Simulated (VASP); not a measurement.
# CuTe in VASP: further runs, part 2 of 2

VASP 6.6.1. Earlier steps stand in the parts before.

### 4 Single point, PBEsol, collinear spin (25.16 Å³/atom)

This run uses another cell than the first one, of 25.16 Å³/atom.

File INCAR:

```
PREC = Accurate
ENCUT = 520
EDIFF = 1E-6
ISMEAR = 0
SIGMA = 0.05
LREAL = F
LASPH = T
NELM = 150
ALGO = Normal
ISIF = 2
LWAVE = F
LCHARG = F
ISPIN = 2
MAGMOM = 0.05 0
LORBIT = 11
LMAXMIX = 4
GGA = PS
NBANDS = 20
```

File KPOINTS:

```
Automatic mesh
0
Gamma
  8 8 8
```

File POSCAR:

```
CuTe
1.0
    0.0000000000      2.9303650478      2.9303650478
    2.9303650478      0.0000000000      2.9303650478
    2.9303650478      2.9303650478      0.0000000000
Cu Te
1 1
Direct
    0.0000000000      0.0000000000      0.0000000000
    0.2500000000      0.2500000000      0.2500000000
```

Potentials or basis: VASP PAW PBE potentials, release 64 (Cu, Te).

Started as:

```bash
$ cat potpaw_PBE.64/Cu/POTCAR potpaw_PBE.64/Te/POTCAR > POTCAR
$ mpirun -np 1 vasp_std > vasp.out
```

OUTCAR:

```text
PREC = Accurate
   ENCUT = 520
   EDIFF = 1E-6
   ISMEAR = 0
   LREAL = F
   LASPH = T
   NELM = 150
   ISIF = 2
   ISPIN = 2
   LORBIT = 11
   GGA = PS

 ion  position               nearest neighbor table
   1  0.000  0.000  0.000-   2 2.54   2 2.54   2 2.54   2 2.54
   2  0.250  0.250  0.250-   1 2.54   1 2.54   1 2.54   1 2.54

  LATTYP: Found a face centered cubic cell.
 ALAT       =     5.8607300956

  Lattice vectors:

 A1 = (   0.0000000000,   2.9303650478,   2.9303650478)
 A2 = (   2.9303650478,   0.0000000000,   2.9303650478)
 A3 = (   2.9303650478,   2.9303650478,   0.0000000000)

Analysis of symmetry for initial positions (statically):
=====================================================================
 Subroutine PRICEL returns:
 Original cell was already a primitive cell.

 Routine SETGRP: Setting up the symmetry group for a
 face centered cubic supercell.

[... 751 lines left out ...]
      3       1.1555      1.00000
      4       1.1555      1.00000
      5       2.0804      1.00000
      6       2.0804      1.00000
[... 541 lines left out ...]
     19      21.7510      0.00000
     20      22.4293      0.00000

 [... further k-points ...]

------------------------ aborting loop because EDIFF is reached ----------------------------------------

  FORCE on cell =-STRESS in cart. coord.  units (eV):
  Direction    XX          YY          ZZ          XY          YZ          ZX
  --------------------------------------------------------------------------------------
  -------------------------------------------------------------------------------------
  Total       -0.7378682     -0.7378682     -0.7378682     -0.0000000      0.0000000     -0.0000000
  in kB      -23.4906060    -23.4906060    -23.4906060     -0.0000000      0.0000000     -0.0000000
  external PRESSURE =     -23.4906060 kB  Pullay stress =       0.0000000 kB

 VOLUME and BASIS-vectors are now :
 -----------------------------------------------------------------------------
  energy-cutoff  :      520.00
  volume of cell :       50.33
      direct lattice vectors                 reciprocal lattice vectors
     0.000000000  2.930365048  2.930365048    -0.170627206  0.170627206  0.170627206
     2.930365048  0.000000000  2.930365048     0.170627206 -0.170627206  0.170627206
     2.930365048  2.930365048  0.000000000     0.170627206  0.170627206 -0.170627206

 POSITION                                       TOTAL-FORCE (eV/Angst)
 -----------------------------------------------------------------------------------
      0.00000      0.00000      0.00000        -0.000000     -0.000000     -0.000000
      1.46518      1.46518      1.46518         0.000000      0.000000      0.000000
 -----------------------------------------------------------------------------------
    total drift:                               -0.000000     -0.000000     -0.000000

  FREE ENERGIE OF THE ION-ELECTRON SYSTEM (eV)
  ---------------------------------------------------
  free  energy   TOTEN  =        -7.7980315043 eV

  energy  without entropy=       -7.7955325906  energy(sigma->0) =       -7.79678205

 total charge

# of ion       s       p       d       tot
------------------------------------------
    1        0.438   0.365   9.171   9.974
    2        1.361   1.965   0.054   3.379
--------------------------------------------------
tot          1.799   2.330   9.224  13.353

 magnetization (x)

# of ion       s       p       d       tot
------------------------------------------
    1        0.000   0.000   0.000   0.000
    2        0.000   0.000   0.000   0.000
--------------------------------------------------
tot          0.000   0.000   0.000   0.000
```

stdout:

```text
POSCAR found type information on POSCAR CuTe
 POSCAR found :  2 types and       2 ions
 scaLAPACK will be used
 -----------------------------------------------------------------------------
|                                                                             |
|                                                                             |
|     You enforced a specific xc type in the INCAR file but a different       |
|     I HOPE YOU KNOW WHAT YOU ARE DOING!                                     |
|                                                                             |
 -----------------------------------------------------------------------------

 LDA part: xc-table for (Slater+PW92), standard interpolation
 POSCAR, INCAR and KPOINTS ok, starting setup
 FFT: planning ... GRIDC
 FFT: planning ... GRID_SOFT
 FFT: planning ... GRID
 WAVECAR not read
 entering main loop
```

Run time: 49 s. Hardware: 1 thread of Intel Xeon Platinum 8488C (Sapphire Rapids), shared host; peak memory 0.23 GiB.

What came out:

- Free energy: -7.7980 eV
- Pressure: -2.3 GPa
- Net moment: 0.00 μB per cell
- Valence electrons inside the program's atomic spheres: Cu 9.97; Te 3.38

Caveat: the PAW data sets were made with another functional, which shifts forces and pressure a little; spin-orbit coupling is left out, which moves the levels of the heavy elements.

### 5 Single point, PBEsol, collinear spin

This run uses another cell than the first one, of 24.44 Å³/atom.

File INCAR:

```
PREC     = Accurate       # precision mode
ENCUT    = 520            # plane-wave cutoff, eV
EDIFF    = 1E-6           # SCF threshold, eV
ISMEAR   = 0              # smearing method
SIGMA    = 0.05           # smearing width, eV
LREAL    = False          # projectors in reciprocal space
LASPH    = True           # aspherical terms in the spheres
NELM     = 150            # most SCF steps
ALGO     = Normal         # electronic algorithm
ISIF     = 2              # what is computed and relaxed
LWAVE    = False          # write WAVECAR
LCHARG   = True           # write CHGCAR
ISPIN    = 2              # spin polarisation
MAGMOM   = 0.05 0         # initial moments
LORBIT   = 11             # projections on sites
LMAXMIX  = 4              # l up to which the mixer works
GGA      = PS             # functional
LELF     = True           # ELF
LVHAR    = True         
NBANDS   = 20             # bands
```

KPOINTS is that of step 4.

File POSCAR:

```
CuTe
1.0
    0.0000000000      2.8923040508      2.8923040508
    2.9212270913      0.0000000000      2.8923040508
    2.9212270913      2.8923040508      0.0000000000
Cu Te
1 1
Direct
    0.0000000000      0.0000000000      0.0000000000
    0.2500000000      0.2500000000      0.2500000000
```

Potentials or basis: VASP PAW PBE potentials, release 64 (Cu, Te).

Started as:

```bash
$ cat potpaw_PBE.64/Cu/POTCAR potpaw_PBE.64/Te/POTCAR > POTCAR
$ mpirun -np 1 vasp_std > vasp.out
```

OUTCAR:

```text
PREC = Accurate
   ENCUT = 520
   EDIFF = 1E-6
   ISMEAR = 0
   LREAL = False
   LASPH = True
   NELM = 150
   ISIF = 2
   ISPIN = 2
   LORBIT = 11
   GGA = PS

 ion  position               nearest neighbor table
   1  0.000  0.000  0.000-   2 2.51   2 2.51   2 2.51   2 2.51
   2  0.250  0.250  0.250-   1 2.51   1 2.51   1 2.51   1 2.51

  LATTYP: Found a body centered tetragonal cell.
 ALAT       =     4.0903356151
 C/A-ratio  =     1.4283556980

  Lattice vectors:

 A1 = (   2.9212270913,   0.0000000000,   2.8923040508)
 A2 = (   2.9212270913,   0.0000000000,  -2.8923040508)
 A3 = (  -2.9212270913,   2.8923040508,   0.0000000000)

Analysis of symmetry for initial positions (statically):
=====================================================================
 Subroutine PRICEL returns:
 Original cell was already a primitive cell.

 Routine SETGRP: Setting up the symmetry group for a
 body centered tetragonal supercell.

 Subroutine GETGRP returns: Found  8 space group operations
 (whereof  8 operations were pure point group operations)
 out of a pool of 16 trial point group operations.

The static configuration has the point symmetry D_2d.

Analysis of symmetry for dynamics (positions and initial velocities):
=====================================================================
 Subroutine PRICEL returns:
 Original cell was already a primitive cell.

 Routine SETGRP: Setting up the symmetry group for a
 body centered tetragonal supercell.

 Subroutine GETGRP returns: Found  8 space group operations
 (whereof  8 operations were pure point group operations)
 out of a pool of 16 trial point group operations.

The dynamic configuration has the point symmetry D_2d.

Analysis of structural, dynamic, and magnetic symmetry:
=====================================================================
 Subroutine PRICEL returns:
 Original cell was already a primitive cell.

 Routine SETGRP: Setting up the symmetry group for a
 body centered tetragonal supercell.
[... 149 lines left out ...]
  ext. energy  EPLUGINS =         0.00000000
  ---------------------------------------------------
  free energy    TOTEN  =        -7.81036987 eV

  energy without entropy =       -7.80814384  energy(sigma->0) =       -7.80925685

 E-fermi :   4.9488     XC(G=0):  -9.7979

 val. band max:        4.9382888160   @ k =   0.3750   0.1250   0.0000
 cond. band min:       4.9569086870   @ k =  -0.2500   0.1250   0.1250
 fundamental gap:      0.0186198711
 Fermi energy:         4.9487501762

 spin component 1

 k-point     1 :       0.0000    0.0000    0.0000
  band No.  band energies     occupation
      1      -7.2041      1.00000
      2       1.3473      1.00000
      3       1.3476      1.00000
      4       1.3476      1.00000
      5       2.2891      1.00000
      6       2.3034      1.00000
[... 541 lines left out ...]
     19      20.9907      0.00000
     20      22.4582      0.00000

 [... further k-points ...]

 spin component 2

 k-point     1 :       0.0000    0.0000    0.0000
  band No.  band energies     occupation
      1      -7.2041      1.00000
      2       1.3473      1.00000
      3       1.3476      1.00000
      4       1.3476      1.00000
      5       2.2891      1.00000
      6       2.3034      1.00000
[... 541 lines left out ...]
     19      20.9907      0.00000
     20      22.4582      0.00000

 [... further k-points ...]

------------------------ aborting loop because EDIFF is reached ----------------------------------------

  FORCE on cell =-STRESS in cart. coord.  units (eV):
  Direction    XX          YY          ZZ          XY          YZ          ZX
  --------------------------------------------------------------------------------------
  -------------------------------------------------------------------------------------
  Total       -0.0733465     -0.1010885     -0.1010885      0.0000000      0.0000000      0.0000000
  in kB       -2.4044011     -3.3138204     -3.3138204      0.0000000      0.0000000      0.0000000
  external PRESSURE =      -3.0106807 kB  Pullay stress =       0.0000000 kB

 VOLUME and BASIS-vectors are now :
 -----------------------------------------------------------------------------
  energy-cutoff  :      520.00
  volume of cell :       48.87
      direct lattice vectors                 reciprocal lattice vectors
     0.000000000  2.892304051  2.892304051    -0.171160949  0.172872558  0.172872558
     2.921227091  0.000000000  2.892304051     0.171160949 -0.172872558  0.172872558
     2.921227091  2.892304051  0.000000000     0.171160949  0.172872558 -0.172872558

 POSITION                                       TOTAL-FORCE (eV/Angst)
 -----------------------------------------------------------------------------------
      0.00000      0.00000      0.00000         0.000000      0.000000     -0.000000
      1.46061      1.44615      1.44615         0.000000     -0.000000      0.000000
 -----------------------------------------------------------------------------------
    total drift:                                0.000004     -0.000000     -0.000000

  FREE ENERGIE OF THE ION-ELECTRON SYSTEM (eV)
  ---------------------------------------------------
  free  energy   TOTEN  =        -7.8103698725 eV

  energy  without entropy=       -7.8081438352  energy(sigma->0) =       -7.80925685

 total charge

# of ion       s       p       d       tot
------------------------------------------
    1        0.449   0.386   9.173  10.007
    2        1.360   1.978   0.058   3.396
--------------------------------------------------
tot          1.809   2.364   9.230  13.403

 magnetization (x)

# of ion       s       p       d       tot
------------------------------------------
    1       -0.000  -0.000  -0.000  -0.000
    2       -0.000  -0.000  -0.000  -0.000
--------------------------------------------------
tot         -0.000  -0.000  -0.000  -0.000
```

OSZICAR:

```text
N       E                     dE             d eps       ncg     rms          rms(c)
DAV:   1     0.942267420579E+02    0.94227E+02   -0.67545E+03  4816   0.895E+02
DAV:   2    -0.141406285450E+01   -0.95641E+02   -0.84226E+02  4900   0.206E+02
DAV:   3    -0.889197861812E+01   -0.74779E+01   -0.70485E+01  5872   0.586E+01
DAV:   4    -0.907854167007E+01   -0.18656E+00   -0.18621E+00  5956   0.808E+00
DAV:   5    -0.908489116002E+01   -0.63495E-02   -0.63491E-02  6508   0.165E+00    0.106E+01
DAV:   6    -0.965366132784E+01   -0.56877E+00   -0.17809E+01  5452   0.104E+02    0.899E+00
DAV:   7    -0.783390979851E+01    0.18198E+01   -0.44000E+00  6268   0.512E+01    0.210E+00
DAV:   8    -0.782567239607E+01    0.82374E-02   -0.35699E-01  7060   0.125E+01    0.153E+00
DAV:   9    -0.781113274008E+01    0.14540E-01   -0.64756E-02  7292   0.483E+00    0.785E-01
DAV:  10    -0.781144050636E+01   -0.30777E-03   -0.15666E-03  6984   0.376E-01    0.650E-01
DAV:  11    -0.781086158982E+01    0.57892E-03   -0.26531E-04  6912   0.400E-01    0.283E-01
DAV:  12    -0.781035394219E+01    0.50765E-03   -0.14191E-03  6596   0.102E+00    0.236E-02
DAV:  13    -0.781037066745E+01   -0.16725E-04   -0.16861E-04  5364   0.639E-02    0.282E-02
DAV:  14    -0.781036987249E+01    0.79496E-06   -0.35381E-06  6440   0.151E-02
   1 F= -.78103699E+01 E0= -.78092569E+01  d E =-.222604E-02  mag=     0.0000
```

Run time: 1.9 min. Hardware: 1 thread of Intel Xeon Platinum 8488C (Sapphire Rapids), shared host; peak memory 0.26 GiB.

What came out:

- Free energy: -7.8104 eV
- Pressure: -0.3 GPa
- Net moment: 0.00 μB per cell
- Valence electrons inside the program's atomic spheres: Cu 10.01; Te 3.40

Caveat: the PAW data sets were made with another functional, which shifts forces and pressure a little; spin-orbit coupling is left out, which moves the levels of the heavy elements.

### 6 Overview

| cell | gap on the mesh (eV) | pressure (GPa) | moment (μB) |
| --- | --- | --- | --- |
| a = 4.035 Å, angles 60.0°, 2 atoms | none | 3.3 | 0.00 |
| a = 4.063 Å, angles 60.0°, 2 atoms | none | 1.7 | 0.00 |
| a = 4.144 Å, angles 60.0°, 2 atoms | none | -2.3 | 0.00 |
| a = 4.090, b = 4.111, c = 4.111 Å, angles 59.7, 60.2, 60.2°, 2 atoms | none | -0.3 | 0.00 |

Alike in all rows: task single point; level PBEsol; potentials or basis VASP PAW PBE potentials, release 64 (Cu, Te); spin collinear; k mesh 8 × 8 × 8; cutoff (eV) 520; smearing gaussian 0.05 eV.

Caveats: the PAW data sets were made with another functional, which shifts forces and pressure a little; spin-orbit coupling is left out, which moves the levels of the heavy elements; the cell stands under pressure (at least some runs).

Absolute energies hang on the potentials; compare differences alone.

The gap in the log of VASP goes by the Fermi energy; the results here count the filled bands.